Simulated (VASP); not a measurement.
# Cd2TeS (P-4m2) in VASP: notebook

The runs below take Cd2TeS through single point, with r2SCAN.

All numbers are computed with VASP 6.6.1; they aren't measurements. Logs are shortened: lines on timing, memory, paths and dates and some standing lists are left out, and cuts for length are marked.

**1. The cell of the first run**

The structure is tetragonal, space group P-4m2 (No. 115). The conventional cell has a = 4.408 Å, b = 4.408 Å, c = 6.182 Å, α = 90.00°, β = 90.00°, γ = 90.00°. S (site symmetry -4m2) has 4 Cd at 2.59 Å within 3.4 Å. Cd (site symmetry 2mm) has 2 S at 2.59 Å and 2 Te at 2.80 Å within 3.4 Å. Within 3.7 Å of Te (site symmetry -4m2) lie 4 Cd at 2.80 Å.

**2. Single point, r2SCAN**

File POSCAR:

```
Cd2TeS
1.0
    4.4080207386      0.0000000000      0.0000000000
    0.0000000000      4.4080207386      0.0000000000
    0.0000000000      0.0000000000      6.1822293693
S Cd Te
1 2 1
Direct
    0.0000000000      0.0000000000      0.0000000000
    0.0000000000      0.5000000000      0.7800194775
    0.5000000000      0.0000000000      0.2199805225
    0.5000000000      0.5000000000      0.5000000000
```

File INCAR.step1:

```
SYSTEM = Cd2TeS
PREC = Accurate ; ENCUT = 550
ISMEAR = 0 ; SIGMA = 0.01
LREAL = .FALSE. ; LASPH = .TRUE.
NELM = 120 ; NBANDS = 26
GGA = PE ; ALGO = Normal
EDIFF = 1E-5 ; LWAVE = .TRUE.
LCHARG = .FALSE. ; GGA_COMPAT = .FALSE.
```

File INCAR.step2:

```
SYSTEM = Cd2TeS
PREC = Accurate ; ENCUT = 550
EDIFF = 1E-6 ; ISMEAR = 0
SIGMA = 0.01 ; LREAL = .FALSE.
LASPH = .TRUE. ; NELM = 120
ALGO = Normal ; ISIF = 2
LWAVE = .FALSE. ; LCHARG = .FALSE.
METAGGA = R2SCAN ; LMIXTAU = .TRUE.
NBANDS = 26 ; ISTART = 1
GGA_COMPAT = .FALSE.
```

File KPOINTS:

```
regular mesh
0
G
  8 8 1
  0 0 0
```

Potentials or basis: VASP PAW PBE potentials, release 64 (S, Cd, Te).

Started as:

```sh
cat potpaw_PBE.64/S/POTCAR potpaw_PBE.64/Cd/POTCAR potpaw_PBE.64/Te/POTCAR > POTCAR
cp INCAR.step1 INCAR
mpirun -np 1 vasp_std > vasp.out
cp INCAR.step2 INCAR
mpirun -np 1 vasp_std > vasp.out
```

OUTCAR:

```text
SYSTEM = Cd2TeS
   PREC = Accurate
   ENCUT = 550
   EDIFF = 1E-6
   ISMEAR = 0
   LREAL = .FALSE.
   LASPH = .TRUE.
   NELM = 120
   ISIF = 2
   METAGGA = R2SCAN
   ISTART = 1

 ion  position               nearest neighbor table
   1  0.000  0.000  0.000-   2 2.59   3 2.59   2 2.59   3 2.59
   2  0.000  0.500  0.780-   1 2.59   1 2.59   4 2.80   4 2.80
   3  0.500  0.000  0.220-   1 2.59   1 2.59   4 2.80   4 2.80
   4  0.500  0.500  0.500-   2 2.80   3 2.80   3 2.80   2 2.80

  LATTYP: Found a simple tetragonal cell.
 ALAT       =     4.4080207386
 C/A-ratio  =     1.4024955271

  Lattice vectors:

 A1 = (   4.4080207386,   0.0000000000,   0.0000000000)
 A2 = (   0.0000000000,   4.4080207386,   0.0000000000)
 A3 = (   0.0000000000,   0.0000000000,   6.1822293693)

Analysis of symmetry for initial positions (statically):
=====================================================================
 Subroutine PRICEL returns:
 Original cell was already a primitive cell.

 Routine SETGRP: Setting up the symmetry group for a
 simple tetragonal supercell.

 Subroutine GETGRP returns: Found  8 space group operations
 (whereof  8 operations were pure point group operations)
 out of a pool of 16 trial point group operations.

The static configuration has the point symmetry D_2d.

Analysis of symmetry for dynamics (positions and initial velocities):
=====================================================================
 Subroutine PRICEL returns:
 Original cell was already a primitive cell.

 Routine SETGRP: Setting up the symmetry group for a
 simple tetragonal supercell.

 Subroutine GETGRP returns: Found  8 space group operations
 (whereof  8 operations were pure point group operations)
 out of a pool of 16 trial point group operations.

The dynamic configuration has the point symmetry D_2d.

 Subroutine INISYM returns: Found  8 space group operations
 (whereof  8 operations are pure point group operations),
 and found     1 'primitive' translations

----------------------------------------------------------------------------------------

                                     Primitive cell

  volume of cell :     120.1247

  direct lattice vectors                    reciprocal lattice vectors
     4.408020739  0.000000000  0.000000000     0.226859187  0.000000000  0.000000000
     0.000000000  4.408020739  0.000000000     0.000000000  0.226859187  0.000000000
     0.000000000  0.000000000  6.182229369     0.000000000  0.000000000  0.161753947

  length of vectors
     4.408020739  4.408020739  6.182229369     0.226859187  0.226859187  0.161753947

  position of ions in fractional coordinates (direct lattice)
     0.000000000  0.000000000  0.000000000
     0.000000000  0.500000000  0.780019477
     0.500000000  0.000000000  0.219980523
     0.500000000  0.500000000  0.500000000

  ion indices of the primitive-cell ions
   primitive index   ion index
                 1           1
                 2           2
                 3           3
                 4           4

----------------------------------------------------------------------------------------

 KPOINTS: regular mesh

Automatic generation of k-mesh.
 Grid dimensions read from file:
 generate k-points for:    8    8    1

 Generating k-lattice:

  Cartesian coordinates                     Fractional coordinates (reciprocal lattice)
     0.028357398  0.000000000  0.000000000     0.125000000  0.000000000  0.000000000
     0.000000000  0.028357398  0.000000000     0.000000000  0.125000000  0.000000000
     0.000000000  0.000000000  0.161753947     0.000000000  0.000000000  1.000000000

  Length of vectors
     0.028357398  0.028357398  0.161753947

  Shift w.r.t. Gamma in fractional coordinates (k-lattice)
     0.000000000  0.000000000  0.000000000

 Subroutine IBZKPT returns following result:
 ===========================================

 Found     15 irreducible k-points:

 Following reciprocal coordinates:
            Coordinates               Weight
  0.000000  0.000000  0.000000      1.000000
  0.125000  0.000000  0.000000      4.000000
  0.250000  0.000000  0.000000      4.000000
  0.375000  0.000000  0.000000      4.000000
  0.500000  0.000000  0.000000      2.000000
  0.125000  0.125000  0.000000      4.000000
  0.250000  0.125000  0.000000      8.000000
  0.375000  0.125000  0.000000      8.000000
  0.500000  0.125000  0.000000      4.000000
  0.250000  0.250000  0.000000      4.000000
  0.375000  0.250000  0.000000      8.000000
  0.500000  0.250000  0.000000      4.000000
  0.375000  0.375000  0.000000      4.000000
  0.500000  0.375000  0.000000      4.000000
  0.500000  0.500000  0.000000      1.000000
   k-points           NKPTS =     15   k-points in BZ     NKDIM =     15   number of bands    NBANDS=     26
   number of dos      NEDOS =    301   number of ions     NIONS =      4
   total plane-waves  NPLWV =  62208
   dimension x,y,z NGX =    36 NGY =   36 NGZ =   48
   dimension x,y,z NGXF=    72 NGYF=   72 NGZF=   96
   ions per type =               1   2   1
   NGX,Y,Z   is equivalent  to a cutoff of  13.58, 13.58, 12.91 a.u.
   NGXF,Y,Z  is equivalent  to a cutoff of  27.15, 27.15, 25.82 a.u.
 SYSTEM =  Cd2TeS
   PREC   = accura    normal or accurate (medium, high low for compatibility)
   ISTART =      1    job   : 0-new  1-cont  2-samecut
   ICHARG =      0    charge: 1-file 2-atom 10-const
   ISPIN  =      1    spin polarized calculation?
   LNONCOLLINEAR =      F non collinear calculations
   LSORBIT =      F    spin-orbit coupling
   LASPH  =      T    aspherical Exc in radial PAW
   ENCUT  =  550.0 eV  40.42 Ry    6.36 a.u.   8.43  8.43 11.82*2*pi/ulx,y,z
   NELM   =    120;   NELMIN=  2; NELMDL=  0     # of ELM steps
   EDIFF  = 0.1E-05   stopping-criterion for ELM
   LREAL  =      F    real-space projection
   EDIFFG = 0.1E-04   stopping-criterion for IOM
   NSW    =      0    number of steps for IOM
   IBRION =     -1    ionic relax: 0-MD 1-quasi-New 2-CG
   NFREE  =      0    steps in history (QN), initial steepest desc. (CG)
   ISIF   =      2    stress and relaxation
   ISYM   =      2    0-nonsym 1-usesym 2-fastsym
   POTIM  = 0.5000    time-step for ionic-motion
   TEBEG  =    0.0;   TEEND  =   0.0 temperature during run
   PSTRESS=    0.0 pullay stress
   NELECT =      36.0000    total number of electrons
   NUPDOWN=      -1.0000    fix difference up-down
   EMIN   =  10.00;   EMAX   =-10.00  energy-range for DOS
   EFERMI =   0.00;   METHOD = LEGACY
   ISMEAR =     0;   SIGMA  =   0.01  broadening in eV -4-tet -1-fermi 0-gaus
   EFERMI_NEDOS =   21; number of points for ismear=-14 and -15
   IALGO  =     38    algorithm
   IMIX   =      4    mixing-type and parameters
     AMIX     =   0.40;   BMIX     =  1.00
     AMIX_MAG =   1.60;   BMIX_MAG =  1.00
  volume/ion in A,a.u.               =      30.03       202.66
  Fermi-wavevector in a.u.,A,eV,Ry     =   1.095548  2.070286 16.330068  1.200226
  Thomas-Fermi vector in A             =   2.231874
   LORBIT       =      0    0 simple, 1 ext, 2 COOP (PROOUT), +10 PAW based schemes
   METAGGA = R2SCAN    functional components
   LHFCALC =     F    Hartree Fock is set to
   AEXX    =    0.0000 exact exchange contribution
   IVDW    =     0    specifies the selected vdW correction
   LEPSILON=     F    determine dielectric tensor
   LRPA    =     F    only Hartree local field effects (RPA)
 non-spin polarized calculation
 Gauss-broadening in eV      SIGMA  =   0.01
  energy-cutoff  :      550.00
  volume of cell :      120.12
 maximum number of plane-waves:      3547
 NGX is ok and might be reduce to    36
   NGX = 17   NGY = 17   NGZ = 23

 number of electron      35.9999999 magnetization

 Free energy of the ion-electron system (eV)
  ---------------------------------------------------
  ext. energy  EPLUGINS =         0.00000000
  ---------------------------------------------------
  free energy    TOTEN  =       -76.16153068 eV

  energy without entropy =      -76.16153068  energy(sigma->0) =      -76.16153068

 E-fermi :   1.7088     XC(G=0):  -9.2820

 val. band max:        1.6345722964   @ k =   0.0000   0.0000   0.0000
 cond. band min:       2.5266724496   @ k =   0.0000   0.0000   0.0000
 fundamental gap:      0.8921001532
 Fermi energy:         1.7087870075

 k-point     1 :       0.0000    0.0000    0.0000
  band No.  band energies     occupation
      1     -11.3339      2.00000
      2      -9.3754      2.00000
      3      -6.7770      2.00000
      4      -6.7770      2.00000
      5      -6.7580      2.00000
      6      -6.5848      2.00000
[... 18 lines left out ...]
     25      10.8070      0.00000
     26      10.9798      0.00000

 k-point     2 :       0.1250    0.0000    0.0000
  band No.  band energies     occupation
      1     -11.3137      2.00000
      2      -9.3549      2.00000
      3      -6.7695      2.00000
      4      -6.7481      2.00000
      5      -6.7421      2.00000
      6      -6.5920      2.00000
[... 18 lines left out ...]
     25      10.5010      0.00000
     26      10.9219      0.00000

 k-point     3 :       0.2500    0.0000    0.0000
  band No.  band energies     occupation
      1     -11.2645      2.00000
      2      -9.3044      2.00000
      3      -6.7487      2.00000
      4      -6.7121      2.00000
      5      -6.6452      2.00000
      6      -6.6111      2.00000
[... 18 lines left out ...]
     25       9.9540      0.00000
     26      10.0582      0.00000

 k-point     4 :       0.3750    0.0000    0.0000
  band No.  band energies     occupation
      1     -11.2151      2.00000
      2      -9.2521      2.00000
      3      -6.7201      2.00000
      4      -6.6869      2.00000
      5      -6.6205      2.00000
      6      -6.6146      2.00000
[... 18 lines left out ...]
     25       9.2808      0.00000
     26       9.3708      0.00000

 k-point     5 :       0.5000    0.0000    0.0000
  band No.  band energies     occupation
      1     -11.1946      2.00000
      2      -9.2299      2.00000
      3      -6.7010      2.00000
      4      -6.6797      2.00000
      5      -6.6370      2.00000
      6      -6.6203      2.00000
[... 18 lines left out ...]
     25       8.8199      0.00000
     26       8.8231      0.00000

 k-point     6 :       0.1250    0.1250    0.0000
  band No.  band energies     occupation
      1     -11.2941      2.00000
      2      -9.3341      2.00000
      3      -6.7501      2.00000
      4      -6.7303      2.00000
      5      -6.7282      2.00000
      6      -6.5889      2.00000
[... 166 lines left out ...]
 k-point    12 :       0.5000    0.2500    0.0000
  band No.  band energies     occupation
      1     -11.1417      2.00000
      2      -9.1538      2.00000
      3      -6.6561      2.00000
      4      -6.6335      2.00000
      5      -6.5996      2.00000
      6      -6.5627      2.00000
[... 18 lines left out ...]
     25       9.8389      0.00000
     26      10.4206      0.00000

 k-point    13 :       0.3750    0.3750    0.0000
  band No.  band energies     occupation
      1     -11.1205      2.00000
      2      -9.1227      2.00000
      3      -6.6189      2.00000
      4      -6.6125      2.00000
      5      -6.6003      2.00000
      6      -6.5445      2.00000
[... 18 lines left out ...]
     25      10.5991      0.00000
     26      11.1449      0.00000

 k-point    14 :       0.5000    0.3750    0.0000
  band No.  band energies     occupation
      1     -11.1042      2.00000
      2      -9.1007      2.00000
      3      -6.6150      2.00000
      4      -6.6076      2.00000
      5      -6.5830      2.00000
      6      -6.5348      2.00000
[... 18 lines left out ...]
     25      10.8757      0.00000
     26      11.3805      0.00000

 k-point    15 :       0.5000    0.5000    0.0000
  band No.  band energies     occupation
      1     -11.0886      2.00000
      2      -9.0790      2.00000
      3      -6.6001      2.00000
      4      -6.6001      2.00000
      5      -6.5841      2.00000
      6      -6.5241      2.00000
[... 18 lines left out ...]
     25      11.0543      0.00000
     26      12.9278      0.00000

------------------------ aborting loop because EDIFF is reached ----------------------------------------

  FORCE on cell =-STRESS in cart. coord.  units (eV):
  Direction    XX          YY          ZZ          XY          YZ          ZX
  --------------------------------------------------------------------------------------
  -------------------------------------------------------------------------------------
  Total       -0.5590244     -0.5590244      1.6451711      0.0000000      0.0000000     -0.0000000
  in kB       -7.4560525     -7.4560525     21.9426608      0.0000000      0.0000000     -0.0000000
  external PRESSURE =       2.3435186 kB  Pullay stress =       0.0000000 kB

 VOLUME and BASIS-vectors are now :
 -----------------------------------------------------------------------------
  energy-cutoff  :      550.00
  volume of cell :      120.12
      direct lattice vectors                 reciprocal lattice vectors
     4.408020739  0.000000000  0.000000000     0.226859187  0.000000000  0.000000000
     0.000000000  4.408020739  0.000000000     0.000000000  0.226859187  0.000000000
     0.000000000  0.000000000  6.182229369     0.000000000  0.000000000  0.161753947

 POSITION                                       TOTAL-FORCE (eV/Angst)
 -----------------------------------------------------------------------------------
      0.00000      0.00000      0.00000         0.000000      0.000000      0.000000
      0.00000      2.20401      4.82226        -0.000000      0.000000     -0.131724
      2.20401      0.00000      1.35997        -0.000000      0.000000      0.131724
      2.20401      2.20401      3.09111        -0.000000     -0.000000      0.000000
 -----------------------------------------------------------------------------------
    total drift:                                0.000000     -0.000000      0.000000

  FREE ENERGIE OF THE ION-ELECTRON SYSTEM (eV)
  ---------------------------------------------------
  free  energy   TOTEN  =       -76.1615306814 eV

  energy  without entropy=      -76.1615306814  energy(sigma->0) =      -76.16153068
```

Run time: 2.8 min. Hardware: 1 thread of Intel Xeon (Emerald Rapids), shared host; peak memory 0.28 GiB.

Results:

- Free energy: -76.1615 eV
- Pressure: 0.2 GPa
- Largest force: 0.132 eV/Å
- Band gap on the k mesh: 0.89 eV

Forces in eV/Å, atoms in the order of the input:
```
S    0.000  0.000  0.000
Cd   0.000  0.000 -0.132
Cd   0.000  0.000  0.132
Te   0.000  0.000  0.000
```

Caveat: the k points lie up to 1.02 Å⁻¹ apart, too coarse for converged energies, forces and pressures; the PAW data sets were made with another functional, which shifts forces and pressure a little; spin-orbit coupling is left out, which moves the levels of the heavy elements.

**3. Single point, r2SCAN**

POSCAR is that of step 2.

File INCAR.step1:

```
PREC = Accurate ; ENCUT = 550
ISMEAR = 0 ; SIGMA = 0.01
LREAL = False ; LASPH = True
NELM = 120 ; NBANDS = 26
GGA = PE ; ALGO = Normal
EDIFF = 1E-5 ; LWAVE = True
LCHARG = False ; GGA_COMPAT = False
```

File INCAR.step2:

```
PREC = Accurate ; ENCUT = 550
EDIFF = 1E-6 ; ISMEAR = 0
SIGMA = 0.01 ; LREAL = False
LASPH = True ; NELM = 120
ALGO = Normal ; ISIF = 2
LWAVE = False ; LCHARG = False
METAGGA = R2SCAN ; LMIXTAU = True
NBANDS = 26 ; ISTART = 1
GGA_COMPAT = False
```

File KPOINTS:

```
regular mesh
0
Gamma
  4 4 4
```

Potentials or basis: VASP PAW PBE potentials, release 64 (S, Cd, Te).

Started as:

```sh
cat potpaw_PBE.64/S/POTCAR potpaw_PBE.64/Cd/POTCAR potpaw_PBE.64/Te/POTCAR > POTCAR
cp INCAR.step1 INCAR
mpirun -np 1 vasp_std > vasp.out
cp INCAR.step2 INCAR
mpirun -np 1 vasp_std > vasp.out
```

Run time: 2.3 min. Hardware: 1 thread of Intel Xeon 8481C, shared host; peak memory 0.29 GiB.

It converged, with:

```yaml
Free_energy: -76.1453 eV
Pressure: 0.2 GPa
Largest_force: 0.015 eV/Å
Band_gap_on_the_k_mesh: 0.91 eV
```

Forces in eV/Å, atoms in the order of the input:
```
S    0.000  0.000  0.000
Cd   0.000  0.000 -0.015
Cd   0.000  0.000  0.015
Te   0.000  0.000  0.000
```

Stress tensor (GPa, compression positive):
```
0.28 0.00 0.00
0.00 0.28 0.00
0.00 0.00 0.08
```

Levels at points of the mesh, in eV from the valence-band top:
| k point | band 14 | band 15 | band 16 | band 17 | band 18 | band 19 | band 20 | band 21 | band 22 | band 23 |
| --- | --- | --- | --- | --- | --- | --- | --- | --- | --- | --- |
| (0.00, 0.00, 0.00) | -2.21 | -2.21 | -0.24 | 0.00 | 0.00 | 0.91 | 3.42 | 3.51 | 5.84 | 5.86 |
| (0.50, 0.00, 0.00) | -3.60 | -2.22 | -2.14 | -1.62 | -0.28 | 3.40 | 4.17 | 5.07 | 5.51 | 6.73 |
| (0.50, 0.50, 0.00) | -4.29 | -2.34 | -1.94 | -1.94 | -1.63 | 2.86 | 3.42 | 3.57 | 3.57 | 8.22 |
| (0.00, 0.00, 0.50) | -2.40 | -1.86 | -1.86 | -0.56 | -0.56 | 3.28 | 3.39 | 4.20 | 4.40 | 7.09 |
| (0.50, 0.00, 0.50) | -4.29 | -1.61 | -1.01 | -0.86 | -0.23 | 2.02 | 3.12 | 6.01 | 6.22 | 6.34 |
| (0.50, 0.50, 0.50) | -4.17 | -2.53 | -2.36 | -2.36 | -2.19 | 4.72 | 4.72 | 4.87 | 5.43 | 6.68 |

Caveat: the PAW data sets were made with another functional, which shifts forces and pressure a little; spin-orbit coupling is left out, which moves the levels of the heavy elements.

[end of part 1 of 2]
